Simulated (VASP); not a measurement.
Shape and ions are relaxed at each volume.

Energy against volume of MnO₂ (rutile). Computed with optB86b-vdW, VASP's PBE PAW potentials (set 64) (plane waves; VASP 6.6.1).

| V (Å³/atom) | E (eV/atom) |
|---|---|
| 8.637 | -5.93242 |
| 8.912 | -5.95451 |
| 9.188 | -5.96179 |
| 9.463 | -5.95658 |
| 9.739 | -5.94084 |

Task: Fit a third-order Birch-Murnaghan equation of state.

Result: 
| Property | Result |
|---|---|
| volume per atom | 9.20 Å³/atom |
| bulk modulus | 239 GPa |
| pressure derivative of the bulk modulus | 4.70 |

The compound is MnO2 in the rutile structure. It was relaxed first.
